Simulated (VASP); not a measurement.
# Sb2O3 (Pn-3m) in VASP: single point with r2SCAN

Aim: the single point of Sb2O3 with r2SCAN.

All numbers are computed with VASP 6.6.1; they aren't measurements. Logs are shortened: lines on timing, memory, paths and dates and some standing lists are left out, and cuts for length are marked.

## Step 1: The cell of the first run

Symmetry: Pn-3m, No. 224, cubic system. Conventional cell: a = 5.357 Å, b = 5.357 Å, c = 5.357 Å, α = 90.00°, β = 90.00°, γ = 90.00°. Within 3.1 Å of Sb (site symmetry -3m) lie 6 O at 2.32 Å. Within 3.1 Å of O (site symmetry -42m) lie 4 Sb at 2.32 Å and 4 O at 2.68 Å.

## Step 2: Single point, r2SCAN

Input file POSCAR:

```
Sb2O3
1.0
    5.3570990000      0.0000000000      0.0000000000
    0.0000000000      5.3570990000      0.0000000000
    0.0000000000      0.0000000000      5.3570990000
Sb O
4 6
Direct
    0.7500000000      0.7500000000      0.7500000000
    0.7500000000      0.2500000000      0.2500000000
    0.2500000000      0.2500000000      0.7500000000
    0.2500000000      0.7500000000      0.2500000000
    0.0000000000      0.5000000000      0.5000000000
    0.0000000000      0.5000000000      0.0000000000
    0.5000000000      0.0000000000      0.5000000000
    0.0000000000      0.0000000000      0.5000000000
    0.5000000000      0.0000000000      0.0000000000
    0.5000000000      0.5000000000      0.0000000000
```

Input file INCAR.step1:

```
SYSTEM = Sb2O3
ALGO = Normal
EDIFF = 1E-5
ENCUT = 660
GGA = PE
GGA_COMPAT = .FALSE.
ISMEAR = -5
LASPH = .TRUE.
LCHARG = .FALSE.
LREAL = .FALSE.
LWAVE = .TRUE.
NBANDS = 39
NELM = 120
PREC = Accurate
SIGMA = 0.1
```

Input file INCAR.step2:

```
SYSTEM = Sb2O3
ALGO = Normal
EDIFF = 1E-6
ENCUT = 660
GGA_COMPAT = .FALSE.
ISIF = 2
ISMEAR = -5
ISTART = 1
LASPH = .TRUE.
LCHARG = .FALSE.
LMIXTAU = .TRUE.
LREAL = .FALSE.
LWAVE = .FALSE.
METAGGA = R2SCAN
NBANDS = 39
NELM = 120
PREC = Accurate
SIGMA = 0.1
```

Input file KPOINTS:

```
k-points
0
G
  5 5 5
  0 0 0
```

Potentials or basis: VASP PAW PBE potentials, release 64 (Sb, O).

The run is started by

```console
$ cat potpaw_PBE.64/Sb/POTCAR potpaw_PBE.64/O/POTCAR > POTCAR
$ cp INCAR.step1 INCAR
$ mpirun -np 1 vasp_std > vasp.out
$ cp INCAR.step2 INCAR
$ mpirun -np 1 vasp_std > vasp.out
```

OUTCAR:

```text
SYSTEM = Sb2O3
   EDIFF = 1E-6
   ENCUT = 660
   ISIF = 2
   ISMEAR = -5
   ISTART = 1
   LASPH = .TRUE.
   LREAL = .FALSE.
   METAGGA = R2SCAN
   NELM = 120
   PREC = Accurate

 ion  position               nearest neighbor table
   1  0.750  0.750  0.750-   5 2.32   6 2.32   7 2.32   8 2.32   9 2.32  10 2.32
   2  0.750  0.250  0.250-   5 2.32   6 2.32   7 2.32   8 2.32   9 2.32  10 2.32
   3  0.250  0.250  0.750-   5 2.32   6 2.32   7 2.32   8 2.32   9 2.32  10 2.32
   4  0.250  0.750  0.250-   5 2.32   6 2.32   7 2.32   8 2.32   9 2.32  10 2.32
   5  0.000  0.500  0.500-   1 2.32   2 2.32   3 2.32   4 2.32
   6  0.000  0.500  0.000-   1 2.32   2 2.32   3 2.32   4 2.32
   7  0.500  0.000  0.500-   1 2.32   2 2.32   3 2.32   4 2.32
   8  0.000  0.000  0.500-   1 2.32   2 2.32   3 2.32   4 2.32
   9  0.500  0.000  0.000-   1 2.32   2 2.32   3 2.32   4 2.32
  10  0.500  0.500  0.000-   1 2.32   2 2.32   3 2.32   4 2.32

  LATTYP: Found a simple cubic cell.
 ALAT       =     5.3570990000

  Lattice vectors:

 A1 = (   5.3570990000,   0.0000000000,   0.0000000000)
 A2 = (   0.0000000000,   5.3570990000,   0.0000000000)
 A3 = (   0.0000000000,   0.0000000000,   5.3570990000)

Analysis of symmetry for initial positions (statically):
=====================================================================
 Subroutine PRICEL returns:
 Original cell was already a primitive cell.

 Routine SETGRP: Setting up the symmetry group for a
 simple cubic supercell.

 Subroutine GETGRP returns: Found 48 space group operations
 (whereof 24 operations were pure point group operations)
 out of a pool of 48 trial point group operations.

The static configuration has the point symmetry T_d .
 The point group associated with its full space group is O_h .

Analysis of symmetry for dynamics (positions and initial velocities):
=====================================================================
 Subroutine PRICEL returns:
 Original cell was already a primitive cell.

 Routine SETGRP: Setting up the symmetry group for a
 simple cubic supercell.

 Subroutine GETGRP returns: Found 48 space group operations
 (whereof 24 operations were pure point group operations)
 out of a pool of 48 trial point group operations.

The dynamic configuration has the point symmetry T_d .
 The point group associated with its full space group is O_h .

 Subroutine INISYM returns: Found 48 space group operations
 (whereof 24 operations are pure point group operations),
 and found     1 'primitive' translations

----------------------------------------------------------------------------------------

                                     Primitive cell

  volume of cell :     153.7408

  direct lattice vectors                    reciprocal lattice vectors
     5.357099000  0.000000000  0.000000000     0.186668195  0.000000000  0.000000000
     0.000000000  5.357099000  0.000000000     0.000000000  0.186668195  0.000000000
     0.000000000  0.000000000  5.357099000     0.000000000  0.000000000  0.186668195

  length of vectors
     5.357099000  5.357099000  5.357099000     0.186668195  0.186668195  0.186668195

  position of ions in fractional coordinates (direct lattice)
     0.750000000  0.750000000  0.750000000
     0.750000000  0.250000000  0.250000000
     0.250000000  0.250000000  0.750000000
     0.250000000  0.750000000  0.250000000
     0.000000000  0.500000000  0.500000000
     0.000000000  0.500000000  0.000000000
     0.500000000  0.000000000  0.500000000
     0.000000000  0.000000000  0.500000000
     0.500000000  0.000000000  0.000000000
     0.500000000  0.500000000  0.000000000

  ion indices of the primitive-cell ions
   primitive index   ion index
                 1           1
                 2           2
                 3           3
                 4           4
                 5           5
                 6           6
                 7           7
                 8           8
                 9           9
                10          10

----------------------------------------------------------------------------------------

 KPOINTS: k-points

Automatic generation of k-mesh.
 Grid dimensions read from file:
 generate k-points for:    5    5    5

 Generating k-lattice:

  Cartesian coordinates                     Fractional coordinates (reciprocal lattice)
     0.037333639  0.000000000  0.000000000     0.200000000  0.000000000  0.000000000
     0.000000000  0.037333639  0.000000000     0.000000000  0.200000000  0.000000000
     0.000000000  0.000000000  0.037333639     0.000000000  0.000000000  0.200000000

  Length of vectors
     0.037333639  0.037333639  0.037333639

  Shift w.r.t. Gamma in fractional coordinates (k-lattice)
     0.000000000  0.000000000  0.000000000

 TETIRR: Found     57 inequivalent tetrahedra from      750

 Subroutine IBZKPT returns following result:
 ===========================================

 Found     10 irreducible k-points:

 Following reciprocal coordinates:
            Coordinates               Weight
  0.000000  0.000000  0.000000      1.000000
  0.200000  0.000000  0.000000      6.000000
  0.400000  0.000000  0.000000      6.000000
  0.200000  0.200000  0.000000     12.000000
  0.400000  0.200000  0.000000     24.000000
  0.400000  0.400000  0.000000     12.000000
  0.200000  0.200000  0.200000      8.000000
  0.400000  0.200000  0.200000     24.000000
  0.400000  0.400000  0.200000     24.000000
  0.400000  0.400000  0.400000      8.000000
   k-points           NKPTS =     10   k-points in BZ     NKDIM =     10   number of bands    NBANDS=     39
   number of dos      NEDOS =    301   number of ions     NIONS =     10
   total plane-waves  NPLWV = 110592
   dimension x,y,z NGX =    48 NGY =   48 NGZ =   48
   dimension x,y,z NGXF=    96 NGYF=   96 NGZF=   96
   ions per type =               4   6
   NGX,Y,Z   is equivalent  to a cutoff of  14.90, 14.90, 14.90 a.u.
   NGXF,Y,Z  is equivalent  to a cutoff of  29.79, 29.79, 29.79 a.u.
 SYSTEM =  Sb2O3
   PREC   = accura    normal or accurate (medium, high low for compatibility)
   ISTART =      1    job   : 0-new  1-cont  2-samecut
   ICHARG =      0    charge: 1-file 2-atom 10-const
   ISPIN  =      1    spin polarized calculation?
   LNONCOLLINEAR =      F non collinear calculations
   LSORBIT =      F    spin-orbit coupling
   LASPH  =      T    aspherical Exc in radial PAW
   ENCUT  =  660.0 eV  48.51 Ry    6.96 a.u.  11.22 11.22 11.22*2*pi/ulx,y,z
   NELM   =    120;   NELMIN=  2; NELMDL=  0     # of ELM steps
   EDIFF  = 0.1E-05   stopping-criterion for ELM
   LREAL  =      F    real-space projection
   EDIFFG = 0.1E-04   stopping-criterion for IOM
   NSW    =      0    number of steps for IOM
   IBRION =     -1    ionic relax: 0-MD 1-quasi-New 2-CG
   NFREE  =      0    steps in history (QN), initial steepest desc. (CG)
   ISIF   =      2    stress and relaxation
   ISYM   =      2    0-nonsym 1-usesym 2-fastsym
   POTIM  = 0.5000    time-step for ionic-motion
   TEBEG  =    0.0;   TEEND  =   0.0 temperature during run
   PSTRESS=    0.0 pullay stress
   NELECT =      56.0000    total number of electrons
   NUPDOWN=      -1.0000    fix difference up-down
   EMIN   =  10.00;   EMAX   =-10.00  energy-range for DOS
   EFERMI =   0.00;   METHOD = LEGACY
   ISMEAR =    -5;   SIGMA  =   0.10  broadening in eV -4-tet -1-fermi 0-gaus
   EFERMI_NEDOS =   21; number of points for ismear=-14 and -15
   IALGO  =     38    algorithm
   IMIX   =      4    mixing-type and parameters
     AMIX     =   0.40;   BMIX     =  1.00
     AMIX_MAG =   1.60;   BMIX_MAG =  1.00
  volume/ion in A,a.u.               =      15.37       103.75
  Fermi-wavevector in a.u.,A,eV,Ry     =   1.169161  2.209395 18.598329  1.366939
  Thomas-Fermi vector in A             =   2.305638
   LORBIT       =      0    0 simple, 1 ext, 2 COOP (PROOUT), +10 PAW based schemes
   METAGGA = R2SCAN    functional components
   LHFCALC =     F    Hartree Fock is set to
   AEXX    =    0.0000 exact exchange contribution
   IVDW    =     0    specifies the selected vdW correction
   LEPSILON=     F    determine dielectric tensor
   LRPA    =     F    only Hartree local field effects (RPA)
 non-spin polarized calculation
 Fermi weights with tetrahedron method with Bloechl corrections
  energy-cutoff  :      660.00
  volume of cell :      153.74
 maximum number of plane-waves:      5936
 NGX is ok and might be reduce to    48
   NGX = 23   NGY = 23   NGZ = 23

 number of electron      55.9999996 magnetization

 Free energy of the ion-electron system (eV)
  ---------------------------------------------------
  ext. energy  EPLUGINS =         0.00000000
  ---------------------------------------------------
  free energy    TOTEN  =      -146.24041501 eV

  energy without entropy =     -146.24041501  energy(sigma->0) =     -146.24041501

 E-fermi :   6.5836     XC(G=0): -10.8259

 val. band max:        6.5500900880   @ k =   0.4000   0.4000   0.0000
 cond. band min:       6.7728650146   @ k =   0.4000   0.2000   0.2000
 fundamental gap:      0.2227749267
 Fermi energy:         6.5835622540

 k-point     1 :       0.0000    0.0000    0.0000
  band No.  band energies     occupation
      1     -13.9939      2.00000
      2     -13.0223      2.00000
      3     -13.0223      2.00000
      4     -11.9750      2.00000
      5     -11.9750      2.00000
      6     -11.9016      2.00000
[... 31 lines left out ...]
     38      12.7234      0.00000
     39      13.0838      0.00000

 k-point     2 :       0.2000    0.0000    0.0000
  band No.  band energies     occupation
      1     -13.9053      2.00000
      2     -13.1112      2.00000
      3     -12.9349      2.00000
      4     -12.0906      2.00000
      5     -11.9807      2.00000
      6     -11.9350      2.00000
[... 325 lines left out ...]
     38      12.9612      0.00000
     39      13.0477      0.00000

 k-point    10 :       0.4000    0.4000    0.4000
  band No.  band energies     occupation
      1     -13.0912      2.00000
      2     -12.8822      2.00000
      3     -12.8822      2.00000
      4     -12.5474      2.00000
      5     -12.5474      2.00000
      6     -12.4273      2.00000
[... 31 lines left out ...]
     38      13.0068      0.00000
     39      13.0068      0.00000

------------------------ aborting loop because EDIFF is reached ----------------------------------------

  FORCE on cell =-STRESS in cart. coord.  units (eV):
  Direction    XX          YY          ZZ          XY          YZ          ZX
  --------------------------------------------------------------------------------------
  -------------------------------------------------------------------------------------
  Total       -2.7574656     -2.7574656     -2.7574656      0.0000000      0.0000000      0.0000000
  in kB      -28.7363541    -28.7363541    -28.7363541      0.0000000      0.0000000      0.0000000
  external PRESSURE =     -28.7363541 kB  Pullay stress =       0.0000000 kB

 VOLUME and BASIS-vectors are now :
 -----------------------------------------------------------------------------
  energy-cutoff  :      660.00
  volume of cell :      153.74
      direct lattice vectors                 reciprocal lattice vectors
     5.357099000  0.000000000  0.000000000     0.186668195  0.000000000  0.000000000
     0.000000000  5.357099000  0.000000000     0.000000000  0.186668195  0.000000000
     0.000000000  0.000000000  5.357099000     0.000000000  0.000000000  0.186668195

 POSITION                                       TOTAL-FORCE (eV/Angst)
 -----------------------------------------------------------------------------------
      4.01782      4.01782      4.01782        -0.000000     -0.000000      0.000000
      4.01782      1.33927      1.33927         0.000000     -0.000000     -0.000000
      1.33927      1.33927      4.01782         0.000000      0.000000     -0.000000
      1.33927      4.01782      1.33927         0.000000      0.000000     -0.000000
      0.00000      2.67855      2.67855        -0.000000     -0.000000      0.000000
      0.00000      2.67855      0.00000        -0.000000      0.000000      0.000000
      2.67855      0.00000      2.67855        -0.000000     -0.000000     -0.000000
      0.00000      0.00000      2.67855        -0.000000      0.000000     -0.000000
      2.67855      0.00000      0.00000         0.000000     -0.000000      0.000000
      2.67855      2.67855      0.00000         0.000000      0.000000     -0.000000
 -----------------------------------------------------------------------------------
    total drift:                                0.000000      0.000000      0.000000

  FREE ENERGIE OF THE ION-ELECTRON SYSTEM (eV)
  ---------------------------------------------------
  free  energy   TOTEN  =      -146.2404150064 eV

  energy  without entropy=     -146.2404150064  energy(sigma->0) =     -146.24041501
```

Run time: 6.7 min. Hardware: 1 thread of Intel Xeon (Emerald Rapids), shared host; peak memory 0.39 GiB.

Results:

```
Free energy            : -146.2404 eV
Pressure               : -2.9 GPa
Band gap on the k mesh : zero (bands 28 and 29 overlap by 1.17 eV)
```

Caveat: the PAW data sets were made with another functional, which shifts forces and pressure a little; spin-orbit coupling is left out, which moves the levels of the heavy elements; tetrahedron occupations give inexact forces and stress in metals.

The gap in the log of VASP goes by the Fermi energy; the results here count the filled bands.